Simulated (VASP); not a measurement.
Here is the system:

```xyz
4
Lattice="4.5177 2.4600 2.4600 2.4600 4.5177 2.4600 2.4600 2.4600 4.5177" Properties=species:S:1:pos:R:3 pbc="T T T"
Fe     0.0000     0.0000     0.0000
Fe     4.7189     4.7189     4.7189
O      2.3594     2.3594     2.3594
O      7.0783     7.0783     7.0783
```
Starting moments (μB, in the order of the record's atoms Fe Fe O O): 3.4 -3.4 0.0 0.0.

Method: revPBE GGA, VASP's PBE PAW potentials (set 64) (plane waves; VASP 6.6.1). Run with 520 eV cut-off, Gaussian smearing of 0.050 eV, potentials Fe O.

Question: Predict the cell moment, band gap (along the path) with the smallest direct gap where there is one.

Answer: 
The band gap (along the path) is none (metal, semimetal or under 0.01 eV) and the cell moment comes out as 0.00 μB.

Total energies compare only between runs with the same potentials, cut-off and functional.

The compound is FeO in the rock salt, AFM-II order structure. It was relaxed first.
